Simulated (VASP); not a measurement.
Computed with PBE GGA, VASP's PBE PAW potentials (set 64) (plane waves; VASP).

Input for VASP

KPOINTS:
```
Automatic mesh
0
Gamma
4 4 1
0 0 0
```

POSCAR:
```
Ge on Ti
1
    8.0016200000     0.0000000000     0.0000000000
   -4.0008100000     6.9296060000     0.0000000000
    0.0000000000     0.0000000000    31.5699580000
Ti Ge
28 24
Direct
  0.2388714829   0.0455409884   0.2445978333
  0.2410363074   0.0423622785   0.3847401264
  0.1907618234   0.2350697978   0.3098938374
  0.1692252974   0.2350330364   0.4535271824
  0.3814142359   0.4807972490   0.2458434560
  0.3869297056   0.4593120032   0.3833110831
  0.3333330000   0.6666670000   0.3129854596
  0.3333330000   0.6666670000   0.4397692783
  0.5192027510   0.9006169869   0.2458434560
  0.5406879968   0.9276177024   0.3833110831
  0.4762787021   0.0989763393   0.3097301948
  0.4846707529   0.0997580331   0.4535764066
  0.6666670000   0.3333330000   0.2443979035
  0.6666670000   0.3333330000   0.3838105545
  0.6226976372   0.5237212979   0.3097301948
  0.6150872802   0.5153292471   0.4535764066
  0.8066695055   0.7611285171   0.2445978333
  0.8013259712   0.7589636926   0.3847401264
  0.7649302022   0.9556920256   0.3098938374
  0.7649669636   0.9341922610   0.4535271824
  0.9544590116   0.1933304945   0.2445978333
  0.9576377215   0.1986740288   0.3847401264
  0.9010236607   0.3773023628   0.3097301948
  0.9002419669   0.3849127198   0.4535764066
  0.0993830131   0.6185857641   0.2458434560
  0.0723822976   0.6130702944   0.3833110831
  0.0443079744   0.8092381766   0.3098938374
  0.0658077390   0.8307747026   0.4535271824
  0.6666670000   0.3333330000   0.5498893832
  0.3221111345   0.1622915902   0.5214229095
  0.5023039310   0.5002852737   0.6612816033
  0.6666670000   0.3333330000   0.6322887275
  0.3357137382   0.1670957341   0.7697172014
  0.5006999611   0.4981192295   0.7417315378
  0.6607666313   0.8282867408   0.5554607513
  0.3333330000   0.6666670000   0.5203895110
  0.4997147263   0.0020186573   0.6612816033
  0.6681492353   0.8367671414   0.6354680486
  0.3333330000   0.6666670000   0.7665441265
  0.5018807705   0.0025807316   0.7417315378
  0.1675211096   0.3392333687   0.5554607513
  0.8377084098   0.1598205443   0.5214229095
  0.9979813427   0.4976960690   0.6612816033
  0.1686189061   0.3318507647   0.6354680486
  0.8329042659   0.1686190042   0.7697172014
  0.9974192684   0.4993000389   0.7417315378
  0.1717132592   0.8324788904   0.5554607513
  0.8401794557   0.6778888655   0.5214229095
  0.0000000000   0.0000000000   0.6640209540
  0.1632328586   0.8313810939   0.6354680486
  0.8313809958   0.6642862618   0.7697172014
  0.0000000000   0.0000000000   0.7445795867
```

INCAR:
```
SYSTEM = Ge on Ti
PREC = Normal
ENCUT = 350
EDIFF = 1E-6
NELM = 100
ALGO = Normal
LREAL = Auto
LASPH = .TRUE.
ISMEAR = 1
SIGMA = 0.1
GGA = PE
LMAXMIX = 4
LWAVE = .FALSE.
LCHARG = .FALSE.
NELMIN = 4
LDIPOL = .TRUE.
IDIPOL = 3
DIPOL = 0.5 0.5 0.5
SYMPREC = 1E-4
LVHAR = .TRUE.
LORBIT = 11
```

POTCAR, in this order: Ti Ge (PBE.64 set). Program: vasp_std. Read from the step before: WAVECAR.

Output

### OUTCAR
```
 ion  position               nearest neighbor table
   1  0.239  0.046  0.245-  11 2.68   3 2.70  27 2.70   9 3.00  25 3.02  13 3.02  17 3.04  21 3.04
                             5 3.08
   2  0.241  0.042  0.385-  28 2.68  12 2.80   4 2.88  11 2.92   6 2.93  27 2.93   3 2.96  10 2.97
                            26 3.00  14 3.02  18 3.09  22 3.09
   3  0.191  0.235  0.310-   1 2.70   5 2.70  21 2.70   6 2.87  22 2.93   2 2.96  11 2.98  27 3.00
                            19 3.00  15 3.05   7 3.05  23 3.05
   4  0.169  0.235  0.454-  30 2.67  22 2.68   6 2.84   2 2.88  28 2.91  20 2.91  24 2.94   8 3.05
                            16 3.12
   5  0.381  0.481  0.246-  15 2.69   3 2.70   7 2.72   9 2.97  25 2.97  17 3.00  21 3.02  13 3.05
                             1 3.08
   6  0.387  0.459  0.383-   8 2.61  16 2.76   4 2.84   3 2.87  15 2.87  14 2.88   7 2.93   2 2.93
                            18 2.97  22 3.00
   7  0.333  0.667  0.313-  25 2.72   9 2.72   5 2.72  26 2.93  10 2.93   6 2.93  27 3.05  19 3.05
                             3 3.05  11 3.05  23 3.05  15 3.05
   8  0.333  0.667  0.440-  36 2.55  26 2.61  10 2.61   6 2.61  28 3.05  20 3.05   4 3.05  12 3.08
                            24 3.08  16 3.08
   9  0.519  0.901  0.246-  11 2.69  19 2.70   7 2.72   5 2.97  25 2.97   1 3.00  17 3.02  13 3.05
                            21 3.08
  10  0.541  0.928  0.383-   8 2.61  12 2.76  20 2.84  19 2.87  11 2.87  14 2.88   7 2.93  22 2.93
                             2 2.97  18 3.00
  11  0.476  0.099  0.310-   1 2.68  13 2.69   9 2.69  10 2.87  14 2.91   2 2.92   3 2.98  15 2.99
                            23 2.99  19 3.05  27 3.05   7 3.05
  12  0.485  0.100  0.454-  30 2.68  10 2.76  14 2.78   2 2.80  28 2.94  16 2.95  24 2.95   8 3.08
                            20 3.12
  13  0.667  0.333  0.244-  23 2.69  11 2.69  15 2.69  21 3.02   1 3.02  17 3.02   9 3.05  25 3.05
                             5 3.05
  14  0.667  0.333  0.384-  24 2.78  12 2.78  16 2.78  10 2.88  26 2.88   6 2.88  23 2.91  11 2.91
                            15 2.91  22 3.02   2 3.02  18 3.02
  15  0.623  0.524  0.310-  17 2.68  13 2.69   5 2.69   6 2.87  14 2.91  18 2.92  27 2.98  11 2.99
                            23 2.99   3 3.05  19 3.05   7 3.05
  16  0.615  0.515  0.454-  48 2.68   6 2.76  14 2.78  18 2.80  20 2.94  12 2.95  24 2.95   8 3.08
                             4 3.12
  17  0.807  0.761  0.245-  15 2.68  27 2.70  19 2.70   5 3.00   9 3.02  13 3.02  21 3.04   1 3.04
                            25 3.08
  18  0.801  0.759  0.385-  20 2.68  16 2.80  28 2.88  15 2.92  26 2.93  19 2.93  27 2.96   6 2.97
                            10 3.00  14 3.02  22 3.09   2 3.09
  19  0.765  0.956  0.310-  21 2.70   9 2.70  17 2.70  10 2.87  18 2.93  22 2.96  23 2.98   3 3.00
                            27 3.00  11 3.05   7 3.05  15 3.05
  20  0.765  0.934  0.454-  42 2.67  18 2.68  10 2.84  22 2.88   4 2.91  28 2.91  16 2.94   8 3.05
                            12 3.12
  21  0.954  0.193  0.245-  23 2.68  19 2.70   3 2.70  25 3.00   5 3.02  13 3.02  17 3.04   1 3.04
                             9 3.08
  22  0.958  0.199  0.385-   4 2.68  24 2.80  20 2.88  23 2.92  10 2.93   3 2.93  19 2.96  26 2.97
                             6 3.00  14 3.02  18 3.09   2 3.09
  23  0.901  0.377  0.310-  21 2.68  13 2.69  25 2.69  26 2.87  14 2.91  22 2.92  19 2.98  11 2.99
                            15 2.99  27 3.05   3 3.05   7 3.05
  24  0.900  0.385  0.454-  42 2.68  26 2.76  14 2.78  22 2.80   4 2.94  12 2.95  16 2.95   8 3.08
                            28 3.12
  25  0.099  0.619  0.246-  23 2.69  27 2.70   7 2.72   9 2.97   5 2.97  21 3.00   1 3.02  13 3.05
                            17 3.08
  26  0.072  0.613  0.383-   8 2.61  24 2.76  28 2.84  27 2.87  23 2.87  14 2.88   7 2.93  18 2.93
                            22 2.97   2 3.00
  27  0.044  0.809  0.310-  17 2.70  25 2.70   1 2.70  26 2.87   2 2.93  18 2.96  15 2.98   3 3.00
                            19 3.00  23 3.05   7 3.05  11 3.05
  28  0.066  0.831  0.454-  48 2.67   2 2.68  26 2.84  18 2.88   4 2.91  20 2.91  12 2.94   8 3.05
                            24 3.12
  29  0.667  0.333  0.550-  42 2.55  48 2.55  30 2.55  32 2.60
  30  0.322  0.162  0.521-  47 2.53  41 2.54  29 2.55   4 2.67  12 2.68
  31  0.502  0.500  0.661-  44 2.45  38 2.47  32 2.47  34 2.54
  32  0.667  0.333  0.632-  37 2.47  43 2.47  31 2.47  29 2.60
  33  0.336  0.167  0.770-  40 2.46  52 2.46  34 2.46
  34  0.501  0.498  0.742-  51 2.46  39 2.46  33 2.46  31 2.54
  35  0.661  0.828  0.555-  36 2.52  38 2.53  48 2.53  42 2.54
  36  0.333  0.667  0.520-  47 2.52  41 2.52  35 2.52   8 2.55
  37  0.500  0.002  0.661-  38 2.45  50 2.47  32 2.47  40 2.54
  38  0.668  0.837  0.635-  37 2.45  49 2.47  31 2.47  35 2.53
  39  0.333  0.667  0.767-  40 2.46  46 2.46  34 2.46
  40  0.502  0.003  0.742-  33 2.46  39 2.46  45 2.46  37 2.54
  41  0.168  0.339  0.555-  36 2.52  44 2.53  42 2.53  30 2.54
  42  0.838  0.160  0.521-  41 2.53  35 2.54  29 2.55  20 2.67  24 2.68
  43  0.998  0.498  0.661-  50 2.45  44 2.47  32 2.47  46 2.54
  44  0.169  0.332  0.635-  31 2.45  49 2.47  43 2.47  41 2.53
  45  0.833  0.169  0.770-  46 2.46  52 2.46  40 2.46
  46  0.997  0.499  0.742-  45 2.46  39 2.46  51 2.46  43 2.54
...
```

OSZICAR:
```
       N       E                     dE             d eps       ncg     rms          rms(c)
DAV:   1    -0.313037644322E+03   -0.31304E+03   -0.13315E+00  1960   0.198E+00    0.346E+00
DAV:   2    -0.624939973759E+03   -0.31190E+03   -0.24976E+03  1960   0.769E+01    0.536E+01
DAV:   3    -0.284301908239E+03    0.34064E+03   -0.16918E+03  1585   0.543E+01    0.187E+01
DAV:   4    -0.310827188257E+03   -0.26525E+02   -0.27059E+02  1536   0.256E+01    0.777E+00
DAV:   5    -0.312129819320E+03   -0.13026E+01   -0.42499E+01  1520   0.119E+01    0.204E+00
DAV:   6    -0.312603611280E+03   -0.47379E+00   -0.61124E+00  1624   0.435E+00    0.127E+00
DAV:   7    -0.312646066555E+03   -0.42455E-01   -0.11820E+00  1560   0.204E+00    0.190E+00
DAV:   8    -0.312612267713E+03    0.33799E-01   -0.18628E-01  1512   0.934E-01    0.123E+00
DAV:   9    -0.312603574468E+03    0.86932E-02   -0.21104E-02  1688   0.280E-01    0.106E+00
DAV:  10    -0.312602786747E+03    0.78772E-03   -0.16559E-03  1392   0.107E-01    0.104E+00
DAV:  11    -0.312591265445E+03    0.11521E-01   -0.70465E-03  1688   0.198E-01    0.816E-01
DAV:  12    -0.312589761753E+03    0.15037E-02   -0.12624E-02  1512   0.250E-01    0.771E-01
DAV:  13    -0.312577431713E+03    0.12330E-01   -0.28342E-02  1576   0.393E-01    0.349E-01
DAV:  14    -0.312577512216E+03   -0.80503E-04   -0.74659E-03  1512   0.192E-01    0.316E-01
DAV:  15    -0.312577203116E+03    0.30910E-03   -0.15242E-03  1480   0.102E-01    0.265E-01
DAV:  16    -0.312577158314E+03    0.44802E-04   -0.91859E-05  1584   0.225E-02    0.255E-01
DAV:  17    -0.312577132165E+03    0.26149E-04   -0.26913E-04  1576   0.388E-02    0.236E-01
DAV:  18    -0.312576797837E+03    0.33433E-03   -0.86123E-04  1528   0.675E-02    0.165E-01
DAV:  19    -0.312576654091E+03    0.14375E-03   -0.57014E-04  1528   0.550E-02    0.118E-01
DAV:  20    -0.312576664054E+03   -0.99628E-05   -0.11995E-04  1456   0.260E-02    0.107E-01
DAV:  21    -0.312576751780E+03   -0.87726E-04   -0.20471E-04  1560   0.296E-02    0.117E-01
DAV:  22    -0.312576801930E+03   -0.50149E-04   -0.49639E-05  1544   0.150E-02    0.114E-01
DAV:  23    -0.312576762008E+03    0.39921E-04   -0.39139E-05  1512   0.139E-02    0.948E-02
DAV:  24    -0.312576741162E+03    0.20846E-04   -0.55906E-05  1576   0.169E-02    0.730E-02
DAV:  25    -0.312576741009E+03    0.15299E-06   -0.37506E-05  1256   0.147E-02    0.509E-02
DAV:  26    -0.312576739993E+03    0.10165E-05   -0.10561E-05  1392   0.644E-03    0.426E-02
DAV:  27    -0.312576746692E+03   -0.66997E-05   -0.15140E-05  1408   0.898E-03    0.283E-02
DAV:  28    -0.312576758737E+03   -0.12045E-04   -0.10207E-05  1328   0.727E-03    0.175E-02
DAV:  29    -0.312576767217E+03   -0.84795E-05   -0.41366E-06   984   0.413E-03    0.110E-02
DAV:  30    -0.312576789111E+03   -0.21895E-04   -0.15484E-05  1400   0.733E-03    0.431E-03
DAV:  31    -0.312576795067E+03   -0.59564E-05   -0.14180E-06   744   0.334E-03    0.327E-03
DAV:  32    -0.312576799888E+03   -0.48208E-05   -0.58635E-07   664   0.155E-03    0.399E-03
DAV:  33    -0.312576802503E+03   -0.26150E-05   -0.25329E-07   656   0.101E-03    0.424E-03
DAV:  34    -0.312576806751E+03   -0.42482E-05   -0.45521E-07   664   0.187E-03    0.288E-03
DAV:  35    -0.312576810369E+03   -0.36175E-05   -0.37969E-07   664   0.110E-03    0.229E-03
DAV:  36    -0.312576811358E+03   -0.98851E-06   -0.11469E-07   656   0.702E-04
   1 F= -.31257681E+03 E0= -.31257267E+03  d E =-.124218E-01
```

File OUTCAR:
```
------------------------ aborting loop because EDIFF is reached ----------------------------------------
  FORCE on cell =-STRESS in cart. coord.  units (eV):
  Direction    XX          YY          ZZ          XY          YZ          ZX
  --------------------------------------------------------------------------------------
  Total      -10.7677365    -10.7677359      5.5305108      0.0000003     -0.0000000      0.0000000
  in kB       -9.8554063     -9.8554057      5.0619210      0.0000003     -0.0000000      0.0000000
  external PRESSURE =      -4.8829637 kB  Pullay stress =       0.0000000 kB
  volume of cell :     1750.49
      direct lattice vectors                 reciprocal lattice vectors
     8.001620000  0.000000000  0.000000000     0.124974693  0.072154174  0.000000000
    -4.000810000  6.929606000  0.000000000     0.000000000  0.144308349  0.000000000
     0.000000000  0.000000000 31.569958000     0.000000000  0.000000000  0.031675684
 POSITION                                       TOTAL-FORCE (eV/Angst)
 -----------------------------------------------------------------------------------
      1.72916      0.31558      7.72194        -0.034253     -0.022720     -0.147858
      1.75920      0.29355     12.14623         0.040737      0.005441      0.058091
      0.58593      1.62894      9.78334        -0.008231     -0.035782      0.046224
      0.41375      1.62869     14.31783         0.066515      0.068479      0.109559
      1.12835      3.33174      7.76127        -0.047384      0.047500     -0.084996
      1.25844      3.18285     12.10111         0.137326     -0.164476     -0.166675
     -0.00000      4.61974      9.88094        -0.000000      0.000000      0.132957
     -0.00000      4.61974     13.88350        -0.000000      0.000000      0.149625
      0.55127      6.24092      7.76127        -0.017444     -0.064785     -0.084996
      0.61516      6.42803     12.10111         0.073777      0.201166     -0.166675
      3.41502      0.68587      9.77817        -0.047233      0.007758      0.052572
      3.47904      0.69128     14.31939        -0.028263      0.026130      0.052896
      4.00081      2.30987      7.71563        -0.000000      0.000000     -0.139206
      4.00081      2.30987     12.11688        -0.000000      0.000000      0.047537
      2.88728      3.62918      9.77817         0.030335      0.037026      0.052572
      2.85996      3.57103     14.31939         0.036761      0.011411      0.052896
      3.40953      5.27432      7.72194        -0.002550      0.041024     -0.147858
      3.37544      5.25932     12.14623        -0.015656     -0.038000      0.058091
      2.29714      6.62257      9.78334         0.035104      0.010763      0.046224
      2.38345      6.47358     14.31783        -0.092562      0.023364      0.109559
      6.86374      1.33970      7.72194         0.036803     -0.018304     -0.147858
      6.86780      1.37673     12.14623        -0.025081      0.032559      0.058091
      5.70013      2.61456      9.77817         0.016898     -0.044784      0.052572
      5.66343      2.66729     14.31939        -0.008498     -0.037541      0.052896
     -1.67962      4.28656      7.76127         0.064828      0.017286     -0.084996
     -1.87360      4.24834     12.10111        -0.211103     -0.036690     -0.166675
     -2.88307      5.60770      9.78334        -0.026873      0.025019      0.046224
     -2.79720      5.75694     14.31783         0.026047     -0.091843      0.109559
      4.00081      2.30987     17.35998        -0.000000      0.000000     -0.164487
      1.92811      1.12462     16.46130        -0.039358     -0.045633      0.048527
      2.01770      3.46678     20.87663         0.027577      0.060171     -0.037321
      4.00081      2.30987     19.96133        -0.000000      0.000000      0.008048
      2.01774      1.15791     24.29994        -0.037179     -0.014211      0.112250
      2.01353      3.45177     23.41643         0.024730     -0.018206     -0.002918
      1.97339      5.73970     17.53587         0.062219      0.051634     -0.018256
     -0.00000      4.61974     16.42868        -0.000000      0.000000     -0.062566
      3.99045      0.01399     20.87663        -0.065898     -0.006203     -0.037321
      1.99853      5.79847     20.06170         0.074845     -0.050941      0.035212
     -0.00000      4.61974     24.19977        -0.000000      0.000000     -0.034020
      4.00553      0.01788     23.41643         0.003402      0.030520     -0.002918
     -0.01677      2.35075     17.53587         0.013606     -0.079700     -0.018256
      6.06361      1.10749     16.46130         0.059198     -0.011269      0.048527
      5.99428      3.44884     20.87663         0.038321     -0.053968     -0.037321
      0.02155      2.29960     20.06170        -0.081539     -0.039347      0.035212
      5.98997      1.16846     24.29994         0.030896     -0.025093      0.112250
      5.98337      3.45995     23.41643        -0.028132     -0.012314     -0.002918
     -1.95661      5.76875     17.53587        -0.075826      0.028067     -0.018256
      4.01069      4.69750     16.46130        -0.019840      0.056902      0.048527
      0.00000      0.00000     20.96311        -0.000000      0.000000     -0.131797
     -2.02007      5.76114     20.06170         0.006694      0.090288      0.035212
      3.99471      4.60324     24.29994         0.006283      0.039304      0.112250
      0.00000      0.00000     23.50635        -0.000000      0.000000      0.021986
 -----------------------------------------------------------------------------------
    total drift:                               -0.000254      0.000144      0.000193
  FREE ENERGIE OF THE ION-ELECTRON SYSTEM (eV)
  ---------------------------------------------------
  free  energy   TOTEN  =      -312.5768113575 eV

  energy  without entropy=     -312.5643895941  energy(sigma->0) =     -312.57267077

 total charge

# of ion       s       p       d       tot
------------------------------------------
    1        0.549   0.420   2.353   3.322
    2        0.532   0.591   2.325   3.447
    3        0.550   0.597   2.380   3.528
    4        0.501   0.518   2.355   3.373
    5        0.549   0.432   2.351   3.332
    6        0.546   0.580   2.386   3.511
    7        0.532   0.581   2.347   3.459
    8        0.516   0.573   2.477   3.567
    9        0.549   0.432   2.351   3.332
   10        0.546   0.580   2.386   3.511
   11        0.553   0.608   2.393   3.554
   12        0.503   0.501   2.345   3.349
   13        0.549   0.422   2.352   3.322
   14        0.557   0.630   2.356   3.543
   15        0.553   0.608   2.393   3.554
   16        0.503   0.501   2.345   3.349
   17        0.549   0.420   2.353   3.322
   18        0.532   0.591   2.325   3.447
   19        0.550   0.597   2.380   3.528
   20        0.501   0.518   2.355   3.373
   21        0.549   0.420   2.353   3.322
   22        0.532   0.591   2.325   3.447
   23        0.553   0.608   2.393   3.554
   24        0.503   0.501   2.345   3.349
   25        0.549   0.432   2.351   3.332
   26        0.546   0.580   2.386   3.511
   27        0.550   0.597   2.380   3.528
   28        0.501   0.518   2.355   3.373
   29        1.183   1.084   0.053   2.321
   30        1.137   1.240   0.054   2.431
   31        1.156   1.186   0.058   2.400
   32        1.162   1.174   0.053   2.388
...
```
(Selected blocks of OUTCAR.)

**OUTCAR**
```
 val. band max:        0.1295106076   @ k =   0.2500   0.0000   0.0000

 cond. band min:       0.1430461088   @ k =   0.0000   0.0000   0.0000


 Fermi energy:         0.1353395042

 k-point     1 :       0.0000    0.0000    0.0000
  band No.  band energies     occupation
      1     -11.8654      2.00000
      2     -11.2694      2.00000
      3     -10.5922      2.00000
      4      -9.9120      2.00000
      5      -9.9120      2.00000
      6      -9.8264      2.00000
      7      -9.4010      2.00000
      8      -9.4010      2.00000
      9      -9.3669      2.00000
     10      -8.7338      2.00000
     11      -8.7338      2.00000
     12      -8.7055      2.00000
     13      -7.7975      2.00000
     14      -7.7974      2.00000
     15      -7.7685      2.00000
     16      -7.2160      2.00000
     17      -7.1734      2.00000
     18      -7.1734      2.00000
     19      -6.9062      2.00000
     20      -6.8722      2.00000
     21      -6.8722      2.00000
     22      -6.6222      2.00000
     23      -5.4481      2.00000
     24      -4.8884      2.00000
     25      -4.0570      2.00000
     26      -3.5344      2.00000
     27      -3.5344      2.00000
     28      -3.4587      2.00000
     29      -3.0159      2.00000
     30      -2.9345      2.00000
     31      -2.9345      2.00000
     32      -2.9269      2.00000
     33      -2.6617      2.00000
     34      -2.6497      2.00000
     35      -2.6496      2.00000
     36      -2.6163      2.00000
     37      -2.6163      2.00000
     38      -2.5811      2.00000
     39      -2.5178      2.00000
     40      -2.3277      2.00000
     41      -2.2926      2.00000
     42      -2.2926      2.00000
     43      -2.2117      2.00000
     44      -2.1907      2.00000
     45      -2.1907      2.00000
     46      -2.0906      2.00000
     47      -2.0693      2.00000
     48      -2.0692      2.00000
     49      -1.9433      2.00000
     50      -1.9433      2.00000
     51      -1.8465      2.00000
...
```

This is a single-point run: the electronic steps converged, but the atoms were held fixed and aren't fully relaxed, with forces up to 0.27 eV/Å. The stack is a metal, so the band maximum and minimum printed are only the mesh levels next to the Fermi energy, not the edges of a gap.

The cell is a stack of two materials on one in-plane lattice, with the titanium stretched in the plane to fit the germanium.
